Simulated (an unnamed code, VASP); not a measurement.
## ZnSi3Pt in two plane-wave programs

Aim: how closely do two programs agree when they are given the same cell, functional and k mesh? The two relaxations start from unlike cells of this crystal (the structure described is the unnamed code's start), so only their ends are compared.

Program: the unnamed code. Level of theory: plane waves, with VASP 6.6.1 beside it; r2SCAN. Results are calculated unless marked as measured.

**1. Set-up**

It takes space group I4mm (No. 107, tetragonal). The conventional cell has a = 3.853 Å, b = 3.853 Å, c = 8.921 Å, α = 90.00°, β = 90.00°, γ = 90.00°. Pt has 5 Si at 2.06 to 2.16 Å and 5 Zn at 3.01 to 3.08 Å nearest. Zn has 12 Si at 2.82 to 3.00 Å and 5 Pt at 3.01 to 3.08 Å nearest. Nearest to Si lie 2 Pt at 2.06 Å and 6 Si at 2.49 to 2.72 Å and 4 Zn at 2.90 to 3.00 Å. Nearest to Si lie 1 Pt at 2.16 Å and 4 Si at 2.49 Å and 4 Zn at 2.82 Å. Farther neighbours are not listed.

**2. The unnamed code: relaxation of cell and atoms, r2SCAN**

The unnamed code runs on its PAW soft_1 files.

The relaxed volume is the usual yardstick between codes: in a stiff, nearly cubic crystal its relative difference is about their pressure difference at one cell divided by the bulk modulus.

input.yaml reads:

```yaml
crystal:
  lattice:
    - [-1.9265, 1.9265, 4.4605]
    - [1.9265, -1.9265, 4.4605]
    - [1.9265, 1.9265, -4.4605]
  atoms:
    - { symbol: Pt, position: [0.6648, 0.6648, 0.0] }
    - { symbol: Zn, position: [0.0027, 0.0027, 0.0] }
    - { symbol: Si, position: [0.2454, 0.7454, 0.5] }
    - { symbol: Si, position: [0.7454, 0.2454, 0.5] }
    - { symbol: Si, position: [0.4224, 0.4224, 0.0] }
kpoints:
  mp_grid: { grid: [10, 10, 10] }
scf:
  occupations: { method: fermi_dirac, width: 0.05 }
hamiltonian:
  xc: r2scan
  pseudopotentials: { kind: paw, paw: { folder: soft_1 } }
relax:
  f_tol: 0.015
  max_steps: 70
  cell: {}
output:
  forces: true
  stress: true
```

Command:

```console
$ dft run input.yaml --threads 4 --pin off --max-ram 8192MiB --backend cpu --events-out ev --progress --plain --runs-dir out
```

Numbers of over 12 decimals in the logs are rounded to 6 here.

The program printed:

```text
Engine: dft, aarch64-unknown-linux-gnu
Pseudopotentials: kind: paw
Pseudopotential: Pt, paw, valence charge 18, recommended cutoff 500 eV (meta_gga), soft_1/Pt.paw
Pseudopotential: Zn, paw, valence charge 12, recommended cutoff 500 eV (meta_gga), soft_1/Zn.paw
Pseudopotential: Si, paw, valence charge 4, recommended cutoff 500 eV (meta_gga), soft_1/Si.paw
Functional definition: r2SCAN
  parameter k0 = 0.174
  parameter k1 = 0.065
  parameter a1 = 4.9479
  exchange = r2scan_x(k0 = k0, k1 = k1, a1 = a1)
  correlation = r2scan_c
Crystal: 5 atoms, lattice volume = 66.219 Å³
Basis set: ecut = 500 eV, 1661 PW (Γ), exchange–correlation on 160×160×160 points (64 copies of the dense FFT grid, shifted against one another)
Bands: 26, of which v1, the nominal top of the filled ones, is band 21 counted from 1 (20 counted from 0)
Symmetry: 8 space group operations
Space group: I4mm (ITA 107), of the structure as read, at distance tolerance 4.0e-5 Å
k-points: 102 of 1000 (time reversal used)
Non-local potential: Pt, projectors of the file, l = 0: 3, l = 1: 2, l = 2: 2, l = 3: 1
Non-local potential: Zn, projectors of the file, l = 0: 2, l = 1: 2, l = 2: 3, l = 3: 1
Non-local potential: Si, projectors of the file, l = 0: 2, l = 1: 2, l = 2: 1
PAW form: soft (Blöchl's): semilocal exchange-correlation on the pseudo side does not see the compensation charge
PAW frozen core: Pt, regenerated for the run's functional (the file was generated under x = pbe(κ = 0.804, μ = 0.219515), c = pbe(β = 0.066725))
PAW frozen core: Zn, regenerated for the run's functional (the file was generated under x = pbe(κ = 0.804, μ = 0.219515), c = pbe(β = 0.066725))
PAW frozen core: Si, regenerated for the run's functional (the file was generated under x = pbe(κ = 0.804, μ = 0.219515), c = pbe(β = 0.066725))
PAW one-centre angular grid: Pt, 590 points (default); XC on 160 Gauss nodes
PAW one-centre angular grid: Zn, 590 points (default); XC on 160 Gauss nodes
PAW one-centre angular grid: Si, 302 points (default); XC on 160 Gauss nodes
Initial density: superposition of atomic densities (chi_scale 0.1, normalization cell, long waves kept (reshape's long-wave potential 0.01 eV rms))
Initial wavefunctions: pseudopotential atomic-orbital guess
Functional: x = r2scan, c = r2scan; τ floored in thin density (d = 2e-4 eV/Å³)
SCF iter   1: F=—  HF=-17777.244944 eV  |F-HF|=—  |Δ(HF+E_count)|=         —  Δρ=1.06e-1  dr2=1.00e1  dr2_τ=3.28e-1  ethr=3.10e-3  ⟨swp⟩=7.2  Hψ=14171  notcnv=0
preconditioner: auto → Kerker (q_TF=auto, 2.529 Å⁻¹)  [metal: Δε(μ)=0.008 eV  Ē_g=10.139 eV  σ=0.050 eV  W_gap=0.04  n_scr=14 (ndim 8)  ℏωp=26.6 eV  f_vac=0.000  D(μ)=2.38/eV (n_scr^D=14)]
SCF iter   2: F=—  HF=-17775.503809 eV  |F-HF|=—  |Δ(HF+E_count)|=    1.74e0  Δρ=3.27e-2  dr2=7.67e-1  dr2_τ=3.01e-1  ethr=3.10e-3  ⟨swp⟩=3.0  Hψ=6422  notcnv=0  defer=15
SCF iter   3: F=—  HF=-17775.561446 eV  |F-HF|=—  |Δ(HF+E_count)|=   5.76e-2  Δρ=1.67e-2  dr2=1.50e-1  dr2_τ=2.56e-3  ethr=1.83e-3  ⟨swp⟩=3.0  Hψ=5247  notcnv=0  defer=17
SCF iter   4: F=—  HF=-17775.588783 eV  |F-HF|=—  |Δ(HF+E_count)|=   2.73e-2  Δρ=1.03e-2  dr2=5.16e-2  dr2_τ=1.14e-3  ethr=3.58e-4  ⟨swp⟩=2.2  Hψ=4581  notcnv=0  defer=17
SCF iter   5: F=—  HF=-17775.570997 eV  |F-HF|=—  |Δ(HF+E_count)|=   1.78e-2  Δρ=2.01e-3  dr2=3.66e-3  dr2_τ=3.28e-5  ethr=1.23e-4  ⟨swp⟩=2.0  Hψ=5246  notcnv=0  defer=18
SCF iter   6: F=—  HF=-17775.571742 eV  |F-HF|=—  |Δ(HF+E_count)|=   7.45e-4  Δρ=7.25e-4  dr2=2.39e-4  dr2_τ=1.15e-5  ethr=8.72e-6  ⟨swp⟩=2.0  Hψ=4448  notcnv=0  defer=18
SCF iter   7: F=—  HF=-17775.571855 eV  |F-HF|=—  |Δ(HF+E_count)|=   1.13e-4  Δρ=2.62e-4  dr2=3.89e-5  dr2_τ=4.43e-7  ethr=5.70e-7  ⟨swp⟩=2.0  Hψ=4156  notcnv=0  defer=18
SCF iter   8: F=—  HF=-17775.571885 eV  |F-HF|=—  |Δ(HF+E_count)|=   2.97e-5  Δρ=6.99e-5  dr2=1.91e-6  dr2_τ=4.76e-8  ethr=9.27e-8  ⟨swp⟩=2.0  Hψ=4375  notcnv=0  defer=18
SCF iter   9: F=—  HF=-17775.571887 eV  |F-HF|=—  |Δ(HF+E_count)|=   1.72e-6  Δρ=2.19e-5  dr2=3.69e-7  dr2_τ=1.28e-8  ethr=4.55e-9  ⟨swp⟩=2.0  Hψ=4295  notcnv=0  defer=18
SCF iter  10: F=-17775.571887 eV  HF=-17775.571887 eV  |F-HF|=5.04e-9  |Δ(HF+E_count)|=   2.42e-7  Δρ=5.52e-6  dr2=2.67e-8  dr2_τ=3.88e-10  ethr=2.38e-10  ⟨swp⟩=5.0  Hψ=10437  notcnv=0
SCF 1 converged in 10 iterations: F = -17775.571887 eV  dr2 = 2.67e-8
  greatest PAW one-centre occupation: 1.000 electrons in one spin orbital (limit 2), on the Pt atom at site 0 (counted from 0), in its partial waves of l = 0
relax step   1: F+E_penalty+E_count = -17775.57188683 eV  Δ(F+E_penalty+E_count) = +0.000e0 eV  max|allowed force component| = 8.277e0 eV/Å  Δτ_max = 0.0000 Å  P = +67.613 GPa  Ω = 66.219 Å³  (10 SCF iters, dr2 threshold 1.00e-7 eV, accepted)
[...]
relax step  10: F+E_penalty+E_count = -17781.24203744 eV  Δ(F+E_penalty+E_count) = -7.772e-3 eV  max|allowed force component| = 8.210e-3 eV/Å  Δτ_max = 0.0000 Å  P = +0.003 GPa  Ω = 79.880 Å³  stress off target by 7.60e-2 GPa  SCF on the basis re-selected at this cell (its energy is not comparable with the rows above)  (9 SCF iters)
[...]
relax step  11: F+E_penalty+E_count = -17781.24208061 eV  Δ(F+E_penalty+E_count) = -4.317e-5 eV  max|allowed force component| = 3.881e-3 eV/Å  Δτ_max = 0.0035 Å  P = -0.002 GPa  Ω = 79.860 Å³  energy of the carried Pulay correction = +5.676e-6 eV  (7 SCF iters, dr2 threshold 1.44e-8 eV, accepted)
[...]
relax step  12: F+E_penalty+E_count = -17781.24207679 eV  Δ(F+E_penalty+E_count) = +3.823e-6 eV  max|allowed force component| = 3.879e-3 eV/Å  Δτ_max = 0.0000 Å  P = -0.002 GPa  Ω = 79.860 Å³  stress off target by 1.96e-2 GPa  SCF on the basis re-selected at this cell (its energy is not comparable with the rows above)  (6 SCF iters)
basis re-selected at this cell: Δ(F+E_penalty+E_count) = +3.823e-6 eV, ΔP = -0.000 GPa vs the last step (what re-selecting the basis moved, of the pressure what is left beyond the Pulay correction that the steps carried, after the strain that the cell walked since its last selection, with what the two solves' SCF thresholds leave and, on support functions, any second-order correction that the steps lacked; it is no m [...]
SCF converged after 6 iterations
Free energy (F): -17781.242077 eV
Harris-Foulkes:  -17781.242077 eV  (|F-HF|=2.18e-11)
Internal energy: -17781.229227 eV  (E = F + TS)
E sigma→0 (E₀):  -17781.235652 eV
Entropy (-TS):   -0.012850 eV (-2.570 meV/atom)
Fermi energy:    12.261381 eV
--- Per-component energies (eV) ---
  E_band       = -234.399605
  E_kinetic    = 868.492999
  E_local      = -4864.910845  (includes V_loc(G=0)·N_el)
  E_nonlocal   = 1094.681346
  E_hartree    = 1958.684283
  E_xc         = -450.176683
  E_vxc        = -508.065935  (∫ρ·V_xc dr)
  E_paw        = -12980.059816  (= ΣΔE_a)
  E_vpaw       = -771.362044  (= ΣTr[D̂ρ^β])
  E_aug_tail   = 0.000878  (compensation charges beyond the density's cutoff)
  E_vtau       = 29.395404  (kinetic-family band-sum trace: ∫τ·v_τ [+ j·A + Jᵃ·Aᵃ] dr)
  E_ewald      = -3407.297857
  E_core_change = -0.643533  (= ΣΔE_core)
  E_smearing   = -0.012850  (= −TS)
  E_closure    = 0.000000  (closes the sum)
  Σ components = -17781.242077   (vs F -17781.242077, Δ=0.00e0)
--- Forces (eV/Å), atoms counted from 1 ---
  atom   1  Pt    -0.00000000    -0.00000000     0.00089864
  atom   2  Zn     0.00000000     0.00000000    -0.00130456
  atom   3  Si    -0.00000000    -0.00000000     0.00214225
  atom   4  Si     0.00000000     0.00000000     0.00214225
  atom   5  Si    -0.00000000    -0.00000000    -0.00387943
  max |Σ_I F_I| component: 8.47e-7 eV/Å
--- Stress (GPa, compression-positive) ---
       -0.012854       0.000000      -0.000000
        0.000000      -0.012854      -0.000000
       -0.000000      -0.000000       0.019584
  P = ⅓ Tr σ = -0.0020 GPa (-0.020 kbar)
--- Relaxed structure (10 steps of the walk, 10 accepted, 2 SCFs on fresh bases) ---
  F+E_penalty+E_count = -17781.24207679 eV   max|allowed force component| = 3.879e-3 eV/Å   (the final SCF, on the basis selected at the relaxed cell)
  cell:  # Å, volume = 79.8602 Å³
    - [-1.927292, 1.927292, 5.374962]
    - [1.927292, -1.927292, 5.374962]
    - [1.927292, 1.927292, -5.374962]
  atoms:
    - { symbol: Pt, position: [0.621337, 0.621337, 0] }
    - { symbol: Zn, position: [0.035846, 0.035846, 0] }
    - { symbol: Si, position: [0.261051, 0.761051, 0.5] }
    - { symbol: Si, position: [0.761051, 0.261051, 0.5] }
    - { symbol: Si, position: [0.401415, 0.401415, 0] }
```

Run time: 2.1 min. Hardware: 4 threads of Arm Neoverse V2, shared host; peak memory 0.89 GiB.

(Continued in part 2 of 2.)

[Lines on the potential files, build, host, timing and source positions are cut from VASP's logs without a mark.]

[Logs are printed without paths, hosts, clocks, repeated set-up lines and the standing remarks that a program may print on its own settings, such as how far it seeks lower states.]

[Hosts, paths, dates, database ids (printed as entryN), source tags and the programs' standing remarks are cut or masked in the printed files.]

[VASP runs that did not converge can be left out without a line of their own.]
